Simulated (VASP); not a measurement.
# ScPt3 in VASP: further runs

ScPt3 is run at these levels: PBEsol; tasks: single point.

All numbers are computed with VASP 6.6.1; they aren't measurements. Logs are shortened: lines on timing, memory, paths and dates and some standing lists are left out, and cuts for length are marked.

### 1 The cell of the first run

The structure is cubic, space group Pm-3m (No. 221). The conventional cell has a = 3.978 Å, b = 3.978 Å, c = 3.978 Å, α = 90.00°, β = 90.00°, γ = 90.00°. Within 3.7 Å of Sc (site symmetry m-3m) lie 12 Pt at 2.81 Å. Pt (site symmetry 4/mmm) has 4 Sc at 2.81 Å and 8 Pt at 2.81 Å within 3.7 Å.

### 2 Single point, PBEsol (15.73 Å³/atom)

INCAR

```
SYSTEM = ScPt3
PREC = Accurate
ENCUT = 520
EDIFF = 1E-6
ISMEAR = 0
SIGMA = 0.05
LREAL = .False.
LASPH = .True.
NELM = 60
ALGO = Normal
ISIF = 2
LWAVE = .False.
LCHARG = .True.
GGA = PS
LELF = .True.
LVHAR = .True.
NBANDS = 28
```

KPOINTS

```
regular mesh
0
Gamma
  8 8 8
  0 0 0
```

POSCAR

```
ScPt3
1.0
    3.9776501576      0.0000000000      0.0000000000
    0.0000000000      3.9776501576      0.0000000000
    0.0000000000      0.0000000000      3.9776501576
Sc Pt
1 3
Direct
    0.0000000000      0.0000000000      0.0000000000
    0.0000000000      0.5000000000      0.5000000000
    0.5000000000      0.5000000000      0.0000000000
    0.5000000000      0.0000000000      0.5000000000
```

Potentials or basis: VASP PAW PBE potentials, release 64 (Sc_sv, Pt).

Launch:

```bash
cat potpaw_PBE.64/Sc_sv/POTCAR potpaw_PBE.64/Pt/POTCAR > POTCAR
mpirun -np 1 vasp_std > vasp.out
```

OUTCAR:

```text
SYSTEM = ScPt3
   PREC = Accurate
   ENCUT = 520
   EDIFF = 1E-6
   ISMEAR = 0
   LREAL = .False.
   LASPH = .True.
   NELM = 60
   ISIF = 2
   GGA = PS

 ion  position               nearest neighbor table
   1  0.000  0.000  0.000-   2 2.81   3 2.81   4 2.81   2 2.81   4 2.81   2 2.81   3 2.81   2 2.81
                             3 2.81   4 2.81   4 2.81   3 2.81
   2  0.000  0.500  0.500-   1 2.81   3 2.81   4 2.81   1 2.81   3 2.81   1 2.81   4 2.81   1 2.81
                             3 2.81   4 2.81   3 2.81   4 2.81
   3  0.500  0.500  0.000-   1 2.81   2 2.81   4 2.81   2 2.81   4 2.81   1 2.81   4 2.81   4 2.81
                             1 2.81   2 2.81   2 2.81   1 2.81
   4  0.500  0.000  0.500-   1 2.81   2 2.81   3 2.81   1 2.81   3 2.81   2 2.81   3 2.81   3 2.81
                             1 2.81   2 2.81   1 2.81   2 2.81

  LATTYP: Found a simple cubic cell.
 ALAT       =     3.9776501576

  Lattice vectors:

 A1 = (   3.9776501576,   0.0000000000,   0.0000000000)
 A2 = (   0.0000000000,   3.9776501576,   0.0000000000)
 A3 = (   0.0000000000,   0.0000000000,   3.9776501576)

Analysis of symmetry for initial positions (statically):
=====================================================================
 Subroutine PRICEL returns:
 Original cell was already a primitive cell.

 Routine SETGRP: Setting up the symmetry group for a
 simple cubic supercell.

 Subroutine GETGRP returns: Found 48 space group operations
 (whereof 48 operations were pure point group operations)
 out of a pool of 48 trial point group operations.

The static configuration has the point symmetry O_h .

Analysis of symmetry for dynamics (positions and initial velocities):
=====================================================================
 Subroutine PRICEL returns:
 Original cell was already a primitive cell.

 Routine SETGRP: Setting up the symmetry group for a
 simple cubic supercell.

 Subroutine GETGRP returns: Found 48 space group operations
 (whereof 48 operations were pure point group operations)
 out of a pool of 48 trial point group operations.

The dynamic configuration has the point symmetry O_h .

 Subroutine INISYM returns: Found 48 space group operations
 (whereof 48 operations are pure point group operations),
 and found     1 'primitive' translations

----------------------------------------------------------------------------------------

                                     Primitive cell

  volume of cell :      62.9332

  direct lattice vectors                    reciprocal lattice vectors
     3.977650158  0.000000000  0.000000000     0.251404714  0.000000000  0.000000000
     0.000000000  3.977650158  0.000000000     0.000000000  0.251404714  0.000000000
     0.000000000  0.000000000  3.977650158     0.000000000  0.000000000  0.251404714

  length of vectors
     3.977650158  3.977650158  3.977650158     0.251404714  0.251404714  0.251404714

  position of ions in fractional coordinates (direct lattice)
     0.000000000  0.000000000  0.000000000
     0.000000000  0.500000000  0.500000000
     0.500000000  0.500000000  0.000000000
     0.500000000  0.000000000  0.500000000

  ion indices of the primitive-cell ions
   primitive index   ion index
                 1           1
                 2           2
                 3           3
                 4           4

----------------------------------------------------------------------------------------

 KPOINTS: regular mesh

Automatic generation of k-mesh.
 Grid dimensions read from file:
 generate k-points for:    8    8    8

 Generating k-lattice:

  Cartesian coordinates                     Fractional coordinates (reciprocal lattice)
     0.031425589  0.000000000  0.000000000     0.125000000  0.000000000  0.000000000
     0.000000000  0.031425589  0.000000000     0.000000000  0.125000000  0.000000000
     0.000000000  0.000000000  0.031425589     0.000000000  0.000000000  0.125000000

  Length of vectors
     0.031425589  0.031425589  0.031425589

  Shift w.r.t. Gamma in fractional coordinates (k-lattice)
     0.000000000  0.000000000  0.000000000

 Subroutine IBZKPT returns following result:
 ===========================================

 Found     35 irreducible k-points:

 Following reciprocal coordinates:
            Coordinates               Weight
  0.000000  0.000000  0.000000      1.000000
  0.125000  0.000000  0.000000      6.000000
  0.250000  0.000000  0.000000      6.000000
  0.375000  0.000000  0.000000      6.000000
  0.500000  0.000000  0.000000      3.000000
  0.125000  0.125000  0.000000     12.000000
[... 16 lines left out ...]
  0.375000  0.375000  0.125000     24.000000
  0.500000  0.375000  0.125000     24.000000
 [... further k-points ...]
   k-points           NKPTS =     35   k-points in BZ     NKDIM =     35   number of bands    NBANDS=     28
   number of dos      NEDOS =    301   number of ions     NIONS =      4
   total plane-waves  NPLWV =  27000
   dimension x,y,z NGX =    30 NGY =   30 NGZ =   30
   dimension x,y,z NGXF=    60 NGYF=   60 NGZF=   60
   ions per type =               1   3
   NGX,Y,Z   is equivalent  to a cutoff of  12.54, 12.54, 12.54 a.u.
   NGXF,Y,Z  is equivalent  to a cutoff of  25.08, 25.08, 25.08 a.u.
 SYSTEM =  ScPt3
   PREC   = accura    normal or accurate (medium, high low for compatibility)
   ISTART =      0    job   : 0-new  1-cont  2-samecut
   ICHARG =      2    charge: 1-file 2-atom 10-const
   ISPIN  =      1    spin polarized calculation?
   LNONCOLLINEAR =      F non collinear calculations
   LSORBIT =      F    spin-orbit coupling
   LASPH  =      T    aspherical Exc in radial PAW
   ENCUT  =  520.0 eV  38.22 Ry    6.18 a.u.   7.40  7.40  7.40*2*pi/ulx,y,z
   NELM   =     60;   NELMIN=  2; NELMDL= -5     # of ELM steps
   EDIFF  = 0.1E-05   stopping-criterion for ELM
   LREAL  =      F    real-space projection
   EDIFFG = 0.1E-04   stopping-criterion for IOM
   NSW    =      0    number of steps for IOM
   IBRION =     -1    ionic relax: 0-MD 1-quasi-New 2-CG
   NFREE  =      0    steps in history (QN), initial steepest desc. (CG)
   ISIF   =      2    stress and relaxation
   ISYM   =      2    0-nonsym 1-usesym 2-fastsym
   POTIM  = 0.5000    time-step for ionic-motion
   TEBEG  =    0.0;   TEEND  =   0.0 temperature during run
   PSTRESS=    0.0 pullay stress
   NELECT =      41.0000    total number of electrons
   NUPDOWN=      -1.0000    fix difference up-down
   EMIN   =  10.00;   EMAX   =-10.00  energy-range for DOS
   EFERMI =   0.00;   METHOD = LEGACY
   ISMEAR =     0;   SIGMA  =   0.05  broadening in eV -4-tet -1-fermi 0-gaus
   EFERMI_NEDOS =   21; number of points for ismear=-14 and -15
   IALGO  =     38    algorithm
   IMIX   =      4    mixing-type and parameters
     AMIX     =   0.40;   BMIX     =  1.00
     AMIX_MAG =   1.60;   BMIX_MAG =  1.00
  volume/ion in A,a.u.               =      15.73       106.17
  Fermi-wavevector in a.u.,A,eV,Ry     =   1.419198  2.681895 27.403791  2.014122
  Thomas-Fermi vector in A             =   2.540243
   LORBIT       =      0    0 simple, 1 ext, 2 COOP (PROOUT), +10 PAW based schemes
   GGA     = PS    functional components
   LHFCALC =     F    Hartree Fock is set to
   AEXX    =    0.0000 exact exchange contribution
   IVDW    =     0    specifies the selected vdW correction
   LEPSILON=     F    determine dielectric tensor
   LRPA    =     F    only Hartree local field effects (RPA)
 non-spin polarized calculation
 Gauss-broadening in eV      SIGMA  =   0.05
  energy-cutoff  :      520.00
  volume of cell :       62.93
 maximum number of plane-waves:      1743
 NGX is ok and might be reduce to    30
   NGX = 15   NGY = 15   NGZ = 15

 number of electron      41.0000014 magnetization

 Free energy of the ion-electron system (eV)
  ---------------------------------------------------
  ext. energy  EPLUGINS =         0.00000000
  ---------------------------------------------------
  free energy    TOTEN  =       -31.70127292 eV

  energy without entropy =      -31.69470348  energy(sigma->0) =      -31.69798820

 E-fermi :   9.3213     XC(G=0): -13.0333

 val. band max:        9.3117925648   @ k =   0.3750   0.2500   0.2500
 cond. band min:       9.3267141860   @ k =   0.2500   0.2500   0.2500
 fundamental gap:      0.0149216211
 Fermi energy:         9.3212559239

 k-point     1 :       0.0000    0.0000    0.0000
  band No.  band energies     occupation
      1     -39.4135      2.00000
      2     -18.1629      2.00000
      3     -18.1629      2.00000
      4     -18.1629      2.00000
      5       0.3116      2.00000
      6       3.1325      2.00000
[... 20 lines left out ...]
     27      13.7627      0.00000
     28      13.7627      0.00000

 k-point     2 :       0.1250    0.0000    0.0000
  band No.  band energies     occupation
      1     -39.4130      2.00000
      2     -18.1711      2.00000
      3     -18.1640      2.00000
      4     -18.1640      2.00000
      5       0.5110      2.00000
      6       3.2539      2.00000
[... 20 lines left out ...]
     27      14.0962      0.00000
     28      14.0962      0.00000

 k-point     3 :       0.2500    0.0000    0.0000
  band No.  band energies     occupation
      1     -39.4118      2.00000
      2     -18.1910      2.00000
      3     -18.1669      2.00000
      4     -18.1669      2.00000
      5       1.0807      2.00000
      6       3.5610      2.00000
[... 20 lines left out ...]
     27      15.2408      0.00000
     28      15.2408      0.00000

 k-point     4 :       0.3750    0.0000    0.0000
  band No.  band energies     occupation
      1     -39.4106      2.00000
      2     -18.2107      2.00000
      3     -18.1697      2.00000
      4     -18.1697      2.00000
      5       1.8946      2.00000
      6       3.7254      2.00000
[... 20 lines left out ...]
     27      16.2776      0.00000
     28      16.7214      0.00000

 k-point     5 :       0.5000    0.0000    0.0000
  band No.  band energies     occupation
      1     -39.4101      2.00000
      2     -18.2188      2.00000
      3     -18.1708      2.00000
      4     -18.1708      2.00000
      5       2.4383      2.00000
      6       3.6492      2.00000
[... 20 lines left out ...]
     27      16.1018      0.00000
     28      18.0165      0.00000

 k-point     6 :       0.1250    0.1250    0.0000
  band No.  band energies     occupation
      1     -39.4125      2.00000
      2     -18.1745      2.00000
      3     -18.1690      2.00000
      4     -18.1652      2.00000
      5       0.7045      2.00000
      6       3.3736      2.00000
[... 463 lines left out ...]
      5       2.5338      2.00000
      6       4.0428      2.00000
[... 20 lines left out ...]
     27      14.7357      0.00000
     28      15.7458      0.00000

 k-point    22 :       0.5000    0.2500    0.1250
  band No.  band energies     occupation
      1     -39.4092      2.00000
      2     -18.2092      2.00000
      3     -18.1882      2.00000
      4     -18.1762      2.00000
      5       3.0162      2.00000
      6       3.8103      2.00000
[... 20 lines left out ...]
     27      14.9665      0.00000
     28      15.4982      0.00000

 k-point    23 :       0.3750    0.3750    0.1250
  band No.  band energies     occupation
      1     -39.4089      2.00000
      2     -18.2024      2.00000
      3     -18.1963      2.00000
      4     -18.1777      2.00000
      5       3.0281      2.00000
      6       4.0771      2.00000
[... 20 lines left out ...]
     27      14.4153      0.00000
     28      14.9120      0.00000

 k-point    24 :       0.5000    0.3750    0.1250
  band No.  band energies     occupation
      1     -39.4087      2.00000
      2     -18.2038      2.00000
      3     -18.1977      2.00000
      4     -18.1785      2.00000
      5       3.4291      2.00000
      6       3.7858      2.00000
[... 20 lines left out ...]
     27      14.5022      0.00000
     28      14.5996      0.00000

 [... further k-points ...]
[... 5 lines left out ...]
  --------------------------------------------------------------------------------------
  -------------------------------------------------------------------------------------
  Total       -1.6846482     -1.6846482     -1.6846482      0.0000000      0.0000000      0.0000000
  in kB      -42.8884215    -42.8884215    -42.8884215      0.0000000      0.0000000      0.0000000
  external PRESSURE =     -42.8884215 kB  Pullay stress =       0.0000000 kB

 VOLUME and BASIS-vectors are now :
 -----------------------------------------------------------------------------
  energy-cutoff  :      520.00
  volume of cell :       62.93
      direct lattice vectors                 reciprocal lattice vectors
     3.977650158  0.000000000  0.000000000     0.251404714  0.000000000  0.000000000
     0.000000000  3.977650158  0.000000000     0.000000000  0.251404714  0.000000000
     0.000000000  0.000000000  3.977650158     0.000000000  0.000000000  0.251404714

 POSITION                                       TOTAL-FORCE (eV/Angst)
 -----------------------------------------------------------------------------------
      0.00000      0.00000      0.00000         0.000000      0.000000      0.000000
      0.00000      1.98883      1.98883         0.000000      0.000000      0.000000
      1.98883      1.98883      0.00000         0.000000      0.000000      0.000000
      1.98883      0.00000      1.98883         0.000000      0.000000      0.000000
 -----------------------------------------------------------------------------------
    total drift:                                0.000000      0.000000     -0.000000

  FREE ENERGIE OF THE ION-ELECTRON SYSTEM (eV)
  ---------------------------------------------------
  free  energy   TOTEN  =       -31.7012729248 eV

  energy  without entropy=      -31.6947034754  energy(sigma->0) =      -31.69798820
```

Wall time 26 s (1 thread of Intel Xeon 6975P-C (Granite Rapids), shared host); peak memory 0.2 GiB.

Results:

```
Free energy            : -31.7013 eV
Pressure               : -4.3 GPa
Band gap on the k mesh : zero (an odd number of electrons rules out a gap without spin polarisation)
```

Levels at points of the mesh, in eV from the Fermi level:
```csv
k point,band 17,band 18,band 19,band 20,band 21,band 22,band 23,band 24,band 25,band 26
"(0.00, 0.00, 0.00)",0.02,0.49,0.49,0.49,2.42,2.42,2.42,3.35,3.35,4.44
"(0.50, 0.00, 0.00)",-1.92,-1.92,-1.89,-0.76,0.49,1.76,1.76,2.73,2.87,4.35
"(0.50, 0.50, 0.00)",-2.33,-2.33,-1.60,-1.58,-1.08,1.92,1.92,2.35,2.35,2.90
"(0.50, 0.50, 0.50)",-0.31,0.06,0.06,0.06,0.39,0.39,0.39,2.63,2.63,2.63
```

Caveat: the cell stands under tension; the PAW data sets were made with another functional, which shifts forces and pressure a little; spin-orbit coupling is left out, which moves the levels of the heavy elements.

### 3 Single point, PBEsol (16.04 Å³/atom)

This run uses another cell than the first one, of 16.04 Å³/atom.

INCAR

```
SYSTEM = ScPt3
ALGO     = Fast           ! electronic algorithm
EDIFF    = 1E-6           ! SCF threshold, eV
ENCUT    = 520            ! plane-wave cutoff, eV
GGA      = PS             ! functional
ISIF     = 2              ! what is computed and relaxed
ISMEAR   = 0              ! smearing method
LASPH    = .TRUE.         ! aspherical terms in the spheres
LCHARG   = .TRUE.         ! write CHGCAR
LELF     = .TRUE.         ! ELF
LREAL    = .FALSE.        ! projectors in reciprocal space
LVHAR    = .TRUE.       
LWAVE    = .FALSE.        ! write WAVECAR
NBANDS   = 28             ! bands
NELM     = 60             ! most SCF steps
PREC     = Accurate       ! precision mode
SIGMA    = 0.05           ! smearing width, eV
```

KPOINTS

```
k-points
0
G
  8 8 8
  0 0 0
```

POSCAR

```
ScPt3
1.0
    4.0034797784      0.0000000000      0.0000000000
    0.0000000000      4.0034797784      0.0000000000
    0.0000000000      0.0000000000      4.0034797784
Sc Pt
1 3
Direct
    0.0000000000      0.0000000000      0.0000000000
    0.0000000000      0.5000000000      0.5000000000
    0.5000000000      0.5000000000      0.0000000000
    0.5000000000      0.0000000000      0.5000000000
```

Potentials or basis: VASP PAW PBE potentials, release 64 (Sc_sv, Pt).

Launch:

```bash
cat potpaw_PBE.64/Sc_sv/POTCAR potpaw_PBE.64/Pt/POTCAR > POTCAR
mpirun -np 1 vasp_std > vasp.out
```

Run time: 34 s. Hardware: 1 thread of Intel Xeon 6975P-C (Granite Rapids), shared host; peak memory 0.19 GiB.

The run converged. Its results:

| Quantity | Value |
| --- | --- |
| Free energy | -31.6550 eV |
| Pressure | -8.0 GPa |
| Band gap on the k mesh | zero (an odd number of electrons rules out a gap without spin polarisation) |

Levels at points of the mesh, in eV from the Fermi level:
| k point | band 17 | band 18 | band 19 | band 20 | band 21 | band 22 | band 23 | band 24 | band 25 | band 26 |
| --- | --- | --- | --- | --- | --- | --- | --- | --- | --- | --- |
| (0.00, 0.00, 0.00) | 0.01 | 0.46 | 0.46 | 0.46 | 2.40 | 2.40 | 2.40 | 3.27 | 3.27 | 4.34 |
| (0.50, 0.00, 0.00) | -1.87 | -1.87 | -1.84 | -0.75 | 0.47 | 1.74 | 1.74 | 2.68 | 2.82 | 4.24 |
| (0.50, 0.50, 0.00) | -2.26 | -2.26 | -1.55 | -1.55 | -1.03 | 1.86 | 1.86 | 2.32 | 2.32 | 2.85 |
| (0.50, 0.50, 0.50) | -0.25 | 0.05 | 0.05 | 0.05 | 0.40 | 0.40 | 0.40 | 2.55 | 2.55 | 2.55 |

Caveat: the cell stands under tension; the PAW data sets were made with another functional, which shifts forces and pressure a little; spin-orbit coupling is left out, which moves the levels of the heavy elements.

### 4 Single point, PBEsol

INCAR

```
SYSTEM = ScPt3
PREC = Accurate
ENCUT = 520
EDIFF = 1E-6
ISMEAR = 0
SIGMA = 0.05
LREAL = .FALSE.
LASPH = .TRUE.
NELM = 80
ALGO = Fast
ISIF = 2
LWAVE = .FALSE.
LCHARG = .TRUE.
GGA = PS
LELF = .TRUE.
LVHAR = .TRUE.
NBANDS = 28
```

KPOINTS

```
Automatic mesh
0
G
  8 8 8
  0 0 0
```

POSCAR

```
ScPt3
1.0
    3.9514806489      0.0000000000      0.0000000000
    0.0000000000      4.0305102619      0.0000000000
    0.0000000000      0.0000000000      3.9514806489
Sc Pt
1 3
Direct
    0.0000000000      0.0000000000      0.0000000000
    0.0000000000      0.5000000000      0.5000000000
    0.5000000000      0.5000000000      0.0000000000
    0.5000000000      0.0000000000      0.5000000000
```

Launch:

```bash
cat potpaw_PBE.64/Sc_sv/POTCAR potpaw_PBE.64/Pt/POTCAR > POTCAR
mpirun -np 1 vasp_std > vasp.out
```

Run time: 83 s. Hardware: 1 thread of Intel Xeon 6975P-C (Granite Rapids), shared host; peak memory 0.25 GiB.

It converged, with:

* Free energy: -31.6935 eV
* Pressure: -4.2 GPa
* Band gap on the k mesh: zero (an odd number of electrons rules out a gap without spin polarisation)

Stress tensor (GPa, compression positive):
```
-3.16  0.00  0.00
 0.00 -6.15  0.00
 0.00  0.00 -3.16
```

Levels at points of the mesh, in eV from the Fermi level:
```csv
k point,band 19,band 20,band 21,band 22,band 23,band 24
"(0.00, 0.00, 0.00)",0.43,0.59,2.17,2.55,2.55,3.29
"(0.50, 0.00, 0.00)",-1.88,-0.81,0.44,1.71,1.73,2.69
"(0.00, 0.50, 0.00)",-1.86,-0.68,0.60,1.82,1.82,2.77
"(0.50, 0.50, 0.00)",-1.63,-1.61,-1.08,1.85,1.86,2.32
"(0.50, 0.00, 0.50)",-1.54,-1.53,-1.08,2.05,2.05,2.37
"(0.50, 0.50, 0.50)",0.08,0.08,0.38,0.40,0.40,2.54
```

Caveat: the cell stands under tension; the PAW data sets were made with another functional, which shifts forces and pressure a little; spin-orbit coupling is left out, which moves the levels of the heavy elements.

### 5 Overview

```csv
cell,gap on the mesh (eV),pressure (GPa)
"a = 3.978 Å, 4 atoms",none,-4.3
"a = 4.003 Å, 4 atoms",none,-8.0
"a = 3.951, b = 4.031 Å, 4 atoms",none,-4.2
```

Alike in all rows: task single point; level PBEsol; potentials or basis VASP PAW PBE potentials, release 64 (Sc_sv, Pt); no spin polarisation; k mesh 8 × 8 × 8; cutoff (eV) 520; smearing gaussian 0.05 eV.

Caveats: the cell stands under tension; the PAW data sets were made with another functional, which shifts forces and pressure a little; spin-orbit coupling is left out, which moves the levels of the heavy elements.

Absolute energies hang on the potentials; compare differences alone.
